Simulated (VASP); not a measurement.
These are PBE GGA, VASP's PBE PAW potentials (set 64) (plane waves; VASP) values and carry that method's errors.

The input files of a VASP run:

**INCAR**
```
SYSTEM = WS2
PREC = Accurate
ENCUT = 400
EDIFF = 1E-6
NELM = 100
ALGO = Normal
LREAL = .FALSE.
LASPH = .TRUE.
ISMEAR = 0
SIGMA = 0.05
GGA = PE
LMAXMIX = 6
LWAVE = .FALSE.
LCHARG = .FALSE.
ICHARG = 11
```

KPOINTS:
```
k-points along high-symmetry lines
10
Line-mode
Reciprocal
  0.000000   0.000000   0.000000 ! GAMMA
  0.500000   0.000000   0.000000 ! M

  0.500000   0.000000   0.000000 ! M
  0.333333   0.333333   0.000000 ! K

  0.333333   0.333333   0.000000 ! K
  0.000000   0.000000   0.000000 ! GAMMA

  0.000000   0.000000   0.000000 ! GAMMA
  0.000000   0.000000   0.500000 ! A

  0.000000   0.000000   0.500000 ! A
  0.500000   0.000000   0.500000 ! L

  0.500000   0.000000   0.500000 ! L
  0.333333   0.333333   0.500000 ! H

  0.333333   0.333333   0.500000 ! H
  0.000000   0.000000   0.500000 ! A

  0.500000   0.000000   0.500000 ! L
  0.500000   0.000000   0.000000 ! M

  0.333333   0.333333   0.500000 ! H
  0.333333   0.333333   0.000000 ! K
```

**POSCAR**
```
WS2
1.0
  3.1876719209   0.0000000000   0.0000000000
 -1.5938359605   2.7606051380   0.0000000000
  0.0000000000   0.0000000000  24.9535649294
W S
2 4
Cartesian
 -0.0000015939   1.8404043455  15.9503048287
  1.5938375543   0.9202007925   9.0032601007
 -0.0000015939   1.8404043455   7.4329750276
  1.5938375543   0.9202007925  17.5205899018
  1.5938375543   0.9202007925  14.3789533051
 -0.0000015939   1.8404043455  10.5746116243
```

POTCAR, in this order: W_sv S (PBE.64 set). Program: vasp_std. Read from the step before: CHGCAR.

Output of the run:

**OSZICAR**
```
       N       E                     dE             d eps       ncg     rms          rms(c)
DAV:   1     0.433002312180E+03    0.43300E+03   -0.25414E+04  6908   0.121E+03
DAV:   2    -0.149770560952E+02   -0.44798E+03   -0.43831E+03  7233   0.335E+02
DAV:   3    -0.450026624137E+02   -0.30026E+02   -0.29586E+02  6932   0.847E+01
DAV:   4    -0.460132504941E+02   -0.10106E+01   -0.10078E+01  7426   0.159E+01
DAV:   5    -0.460440001049E+02   -0.30750E-01   -0.30737E-01  7343   0.280E+00
DAV:   6    -0.460450876894E+02   -0.10876E-02   -0.10874E-02  7783   0.541E-01
DAV:   7    -0.460451337279E+02   -0.46039E-04   -0.46033E-04  7980   0.976E-02
DAV:   8    -0.460451346410E+02   -0.91308E-06   -0.91294E-06  6087   0.103E-02
   1 F= -.46045135E+02 E0= -.46045135E+02  d E =-.293308E-21
```

File OUTCAR:
```
 val. band max:        0.5401976952   @ k =   0.0000   0.0000   0.2778

 cond. band min:       2.2015214537   @ k =   0.3333   0.3333   0.2778



 k-point     1 :       0.0000    0.0000    0.0000
  band No.  band energies     occupation
      1     -73.6526      2.00000
      2     -73.6526      2.00000
      3     -37.8791      2.00000
      4     -37.8791      2.00000
      5     -37.7364      2.00000
      6     -37.7364      2.00000
      7     -37.7364      2.00000
      8     -37.7364      2.00000
      9     -14.3414      2.00000
     10     -14.3186      2.00000
     11     -12.7383      2.00000
     12     -12.6919      2.00000
     13      -6.0329      2.00000
     14      -5.8651      2.00000
     15      -2.4479      2.00000
     16      -2.4479      2.00000
     17      -2.4468      2.00000
     18      -2.4468      2.00000
     19      -1.9658      2.00000
     20      -1.4769      2.00000
     21      -1.2290      2.00000
     22      -1.2290      2.00000
     23      -1.2251      2.00000
     24      -1.2250      2.00000
     25       0.2179      2.00000
     26       0.5402      2.00000
     27       3.2587      0.00000
     28       3.2722      0.00000
     29       3.2841      0.00000
     30       3.3080      0.00000
     31       3.4148      0.00000

 k-point     2 :       0.0556    0.0000    0.0000
  band No.  band energies     occupation
      1     -73.6521      2.00000
      2     -73.6521      2.00000
      3     -37.8773      2.00000
      4     -37.8773      2.00000
      5     -37.7464      2.00000
      6     -37.7464      2.00000
      7     -37.7387      2.00000
      8     -37.7387      2.00000
      9     -14.2907      2.00000
     10     -14.2679      2.00000
     11     -12.7192      2.00000
     12     -12.6735      2.00000
     13      -5.9718      2.00000
     14      -5.8040      2.00000
     15      -2.5854      2.00000
     16      -2.5839      2.00000
     17      -2.3983      2.00000
     18      -2.3970      2.00000
...
```

The density is held fixed in this step, so its total energy and stress have no physical meaning. The cell holds a wide vacuum, so values per volume refer to the whole cell. Unless said otherwise, spin-orbit coupling is left out, though it shifts the bands of the heavy elements here.

The cell is a sheet with vacuum, built from a database entry that may be metastable or hypothetical.
